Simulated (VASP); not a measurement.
All values below come from PBE GGA, VASP's PBE PAW potentials (set 64) (plane waves; VASP 6.6.1).

The input files of a VASP run:

KPOINTS:
```
K-points
0
Gamma
 9 7 1
```

### POSCAR
```
VN(110) slab
1
    2.9133829970     0.0000000000     0.0000000000
    0.0000000000     4.1201458511     0.0000000000
    0.0000000000     0.0000000000    26.5815966658
V N
8 8
Direct
  0.0000000000   0.0000000000   0.3159443179
  0.5000000000   0.5000000000   0.3539582739
  0.0000000000   0.0000000000   0.4219142067
  0.5000000000   0.5000000000   0.4676576514
  0.0000000000   0.0000000000   0.5323423486
  0.5000000000   0.5000000000   0.5780857933
  0.0000000000   0.0000000000   0.6460417261
  0.5000000000   0.5000000000   0.6840556821
  0.5000000000   0.0000000000   0.3630026540
  0.0000000000   0.5000000000   0.3044746315
  0.5000000000   0.0000000000   0.4747522730
  0.0000000000   0.5000000000   0.4139385934
  0.5000000000   0.0000000000   0.5860614066
  0.0000000000   0.5000000000   0.5252477270
  0.5000000000   0.0000000000   0.6955253685
  0.0000000000   0.5000000000   0.6369973460
```

### INCAR
```
! general
SYSTEM   =  VN(110) slab
PREC     =  Normal
ENCUT    =  450
LREAL    =  .FALSE.
LASPH    =  .TRUE.

! electronic loop
EDIFF    =  1E-6
NELM     =  100
NELMIN   =  4
ALGO     =  Normal
LMAXMIX  =  4

! smearing
ISMEAR   =  1
SIGMA    =  0.1

! functional
GGA      =  PE

! output
LWAVE    =  .FALSE.
LCHARG   =  .FALSE.
LORBIT   =  11
LVHAR    =  .TRUE.

! other
LDIPOL   =  .TRUE.
IDIPOL   =  3
DIPOL    =  0.5 0.5 0.5
```

POTCAR, in this order: V_sv N (PBE.64 set). Program: vasp_std. Read from the step before: WAVECAR.

Output

File OSZICAR:
```
       N       E                     dE             d eps       ncg     rms          rms(c)
DAV:   1    -0.151725614183E+03   -0.15173E+03   -0.34326E-03  4552   0.246E-01    0.312E-01
DAV:   2    -0.151774918575E+03   -0.49304E-01   -0.21838E-01  4632   0.204E+00    0.243E+00
DAV:   3    -0.151724510853E+03    0.50408E-01   -0.17342E-01  4688   0.222E+00    0.265E-01
DAV:   4    -0.151724716213E+03   -0.20536E-03   -0.63363E-03  4424   0.325E-01    0.541E-02
DAV:   5    -0.151724754023E+03   -0.37810E-04   -0.33696E-04  4624   0.105E-01    0.535E-02
DAV:   6    -0.151724736771E+03    0.17252E-04   -0.11706E-04  4632   0.756E-02    0.166E-02
DAV:   7    -0.151724735728E+03    0.10430E-05   -0.78678E-06  3800   0.187E-02    0.676E-03
DAV:   8    -0.151724735981E+03   -0.25268E-06   -0.90981E-07  2424   0.503E-03
   1 F= -.15172474E+03 E0= -.15172656E+03  d E =0.545755E-02
```

OUTCAR:
```
------------------------ aborting loop because EDIFF is reached ----------------------------------------
  FORCE on cell =-STRESS in cart. coord.  units (eV):
  Direction    XX          YY          ZZ          XY          YZ          ZX
  --------------------------------------------------------------------------------------
  Total        1.6445010    -19.6587647     -1.7946252      0.0000000      0.0000000      0.0000000
  in kB        8.2575934    -98.7132777     -9.0114173      0.0000000      0.0000000      0.0000000
  external PRESSURE =     -33.1557005 kB  Pullay stress =       0.0000000 kB
  volume of cell :      319.07
      direct lattice vectors                 reciprocal lattice vectors
     2.913382997  0.000000000  0.000000000     0.343243577  0.000000000  0.000000000
     0.000000000  4.120145851  0.000000000     0.000000000  0.242709854  0.000000000
     0.000000000  0.000000000 26.581596666     0.000000000  0.000000000  0.037620013
 POSITION                                       TOTAL-FORCE (eV/Angst)
 -----------------------------------------------------------------------------------
      0.00000      0.00000      8.39830         0.000000      0.000000     -0.001072
      1.45669      2.06007      9.40878         0.000000      0.000000      0.008055
      0.00000      0.00000     11.21515         0.000000      0.000000     -0.007167
      1.45669      2.06007     12.43109         0.000000      0.000000     -0.010624
      0.00000      0.00000     14.15051         0.000000      0.000000      0.010624
      1.45669      2.06007     15.36644         0.000000      0.000000      0.007167
      0.00000      0.00000     17.17282         0.000000      0.000000     -0.008055
      1.45669      2.06007     18.18329         0.000000      0.000000      0.001072
      1.45669      0.00000      9.64919         0.000000      0.000000      0.004440
      0.00000      2.06007      8.09342         0.000000      0.000000      0.004462
      1.45669      0.00000     12.61967         0.000000      0.000000      0.004286
      0.00000      2.06007     11.00315         0.000000      0.000000     -0.011643
      1.45669      0.00000     15.57845         0.000000      0.000000      0.011643
      0.00000      2.06007     13.96192         0.000000      0.000000     -0.004286
      1.45669      0.00000     18.48817         0.000000      0.000000     -0.004462
      0.00000      2.06007     16.93241         0.000000      0.000000     -0.004440
 -----------------------------------------------------------------------------------
    total drift:                                0.000000      0.000000      0.000000
  FREE ENERGIE OF THE ION-ELECTRON SYSTEM (eV)
  ---------------------------------------------------
  free  energy   TOTEN  =      -151.7247359807 eV

  energy  without entropy=     -151.7301935296  energy(sigma->0) =     -151.72655516

 total charge

# of ion       s       p       d       tot
------------------------------------------
    1        2.249   6.242   3.216  11.707
    2        2.258   6.293   3.143  11.694
    3        2.236   6.270   3.149  11.656
    4        2.238   6.272   3.137  11.647
    5        2.238   6.272   3.137  11.647
    6        2.236   6.270   3.149  11.656
    7        2.258   6.293   3.143  11.694
    8        2.249   6.242   3.216  11.707
    9        1.260   2.496   0.000   3.756
   10        1.275   2.374   0.000   3.649
   11        1.252   2.491   0.000   3.742
   12        1.252   2.477   0.000   3.729
   13        1.252   2.477   0.000   3.729
   14        1.252   2.491   0.000   3.742
   15        1.275   2.374   0.000   3.649
   16        1.260   2.496   0.000   3.756
--------------------------------------------------
tot         28.038  69.830  25.291 123.159
```
(Selected blocks of OUTCAR.)

File OUTCAR:
```
 val. band max:        2.8780400681   @ k =   0.4444   0.0000   0.0000

 cond. band min:       2.8997589289   @ k =   0.0000   0.2857   0.0000


 Fermi energy:         2.8792644514

 k-point     1 :       0.0000    0.0000    0.0000
  band No.  band energies     occupation
      1     -62.4023      2.00000
      2     -62.3787      2.00000
      3     -62.3181      2.00000
      4     -62.3139      2.00000
      5     -62.3044      2.00000
      6     -62.3038      2.00000
      7     -61.9628      2.00000
      8     -61.9628      2.00000
      9     -36.4023      2.00000
     10     -36.3622      2.00000
     11     -36.3536      2.00000
     12     -36.3381      2.00000
     13     -36.2924      2.00000
     14     -36.2664      2.00000
     15     -36.2419      2.00000
     16     -36.2318      2.00000
     17     -36.2318      2.00000
     18     -36.2300      2.00000
     19     -36.1951      2.00000
     20     -36.1356      2.00000
     21     -36.1089      2.00000
     22     -36.1035      2.00000
     23     -36.0777      2.00000
     24     -36.0734      2.00000
     25     -36.0468      2.00000
     26     -36.0008      2.00000
     27     -35.8733      2.00000
     28     -35.8714      2.00000
     29     -35.7349      2.00000
     30     -35.7349      2.00000
     31     -35.7260      2.00000
     32     -35.7260      2.00000
     33     -14.6701      2.00000
     34     -14.2089      2.00000
     35     -13.5730      2.00000
     36     -12.9029      2.00000
     37     -12.6925      2.00000
     38     -12.6472      2.00000
     39     -11.8865      2.00000
     40     -11.8579      2.00000
     41      -4.5554      2.00000
     42      -3.9037      2.00000
     43      -3.7690      2.00000
     44      -3.5927      2.00000
     45      -3.5874      2.00000
     46      -3.4770      2.00000
     47      -2.7864      2.00000
     48      -2.7784      2.00000
     49      -2.4722      2.00000
     50      -2.4344      2.00000
     51      -2.0606      2.00000
...
```

At this cut-off the stress carries a Pulay error, which pulls relaxed volumes low.

The cell is a thin slab with vacuum, built from VN (rock salt, which distorts at low temperature): (110) face. The run is not spin-polarised, so no magnetic state was tried.
